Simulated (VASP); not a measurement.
Write the native input for VASP 6.6.1 that does the following.

```
Task                   : relaxation of cell and atoms
Functional             : PBE
Potentials or basis    : VASP PAW PBE potentials, release 64 (Sc_sv, In_d, Te, Se)
Cutoff                 : 520 eV
k mesh                 : 5 × 5 × 5
Occupations            : gaussian, width 0.15 eV
Spin                   : no spin polarisation
Further INCAR settings : PREC = Normal; ALGO = Fast; EDIFF = 0.0001; IBRION = 2; EDIFFG = -0.08; NSW = 24; ISIF = 3
```

The structure of ScInTeSe lies in POSCAR:

```
ScInTeSe
1.0
    2.0250000000      1.1691343000      7.1666666700
   -2.0250000000      1.1691343000      7.1666666700
    0.0000000000     -2.3382685900      7.1666666700
Sc In Te Se
1 1 1 1
Direct
    0.0000000000      0.0000000000      0.0000000000
    0.5000000000      0.5000000000      0.5000000000
    0.2540000000      0.2540000000      0.2540000000
    0.7340000000      0.7340000000      0.7340000000
```

The cell was built by a generator and needn't be a form met in nature.

One way to write it, as run:

INCAR

```
PREC     = Normal         # precision mode
ENCUT    = 520            # plane-wave cutoff, eV
EDIFF    = 1E-4           # SCF threshold, eV
ISMEAR   = 0              # smearing method
SIGMA    = 0.15           # smearing width, eV
LREAL    = False          # projectors in reciprocal space
LASPH    = True           # aspherical terms in the spheres
NELM     = 60             # most SCF steps
ALGO     = Fast           # electronic algorithm
ISIF     = 3              # what is computed and relaxed
LWAVE    = False          # write WAVECAR
LCHARG   = False          # write CHGCAR
GGA      = PE             # functional
IBRION   = 2              # ionic algorithm
NSW      = 24             # ionic steps
EDIFFG   = -0.08          # ionic threshold
```

KPOINTS

```
regular mesh
0
Gamma
  5 5 5
```

Potentials or basis: VASP PAW PBE potentials, release 64 (Sc_sv, In_d, Te, Se).

Launch:

```sh
$ cat potpaw_PBE.64/Sc_sv/POTCAR potpaw_PBE.64/In_d/POTCAR potpaw_PBE.64/Te/POTCAR potpaw_PBE.64/Se/POTCAR > POTCAR
$ mpirun -np 1 vasp_std > vasp.out
```

It gave:

```yaml
Relaxed_volume: 28.60 Å³/atom
Relaxed_cell: a = 8.192 Å, b = 8.192 Å, c = 8.192 Å, α = 29.01°, β = 29.01°, γ = 29.01°
Space_group_after_relaxing_to_0.05_Å: R3m (No. 160)
Energy_gained_by_relaxing: 89.4 meV/atom
Ionic_steps: 11
Pressure_after_relaxing: 0.0 GPa
Largest_force_after_relaxing: 0.079 eV/Å
Band_gap_on_the_k_mesh: 0.22 eV, indirect (least direct gap 0.62 eV)
```

Caveat: spin-orbit coupling is left out, which moves the levels of the heavy elements; an odd mesh through Γ misses points on the zone boundary, where band edges often lie; the relaxation stopped at a loose force limit of 0.08 eV/Å, so its end isn't a converged minimum.

It took 7.9 min on 1 thread of Intel(R) Xeon(R) Platinum 8488C (Sapphire Rapids) (shared host), peak memory 0.33 GiB.
